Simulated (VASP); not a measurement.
Here is the system:

```
GaN
1.0
    1.59122    -2.75608     0.00000
    1.59122     2.75608     0.00000
    0.00000     0.00000     5.18010
Ga N
2 2
Cartesian
  1.59122  -0.91869   2.59022
  1.59122   0.91869   0.00017
  1.59122  -0.91869   4.54278
  1.59122   0.91869   1.95273
```

Level of theory: r2SCAN+rVV10, VASP's PBE PAW potentials (set 64) (plane waves; VASP 6.6.1). Numerical set-up: 520 eV cut-off, 9×9×5 Γ-centred mesh, tetrahedra with Blöchl corrections, potentials Ga_d N.

### Question
The job: GaN (wurtzite), 4 atoms, r2SCAN+rVV10, static run followed by bands along nine high-symmetry lines (6 k-points each), 520 eV, 9×9×5 Γ-centred mesh. Roughly how much core time does it take on a busy server core?

### Answer
About 4 core-minutes (one run on a shared machine, a rough figure). It had 36 irreducible k-points, 22 bands, up to 1237 plane waves and 26 electronic steps.

The compound is GaN in the wurtzite structure. It was relaxed first.
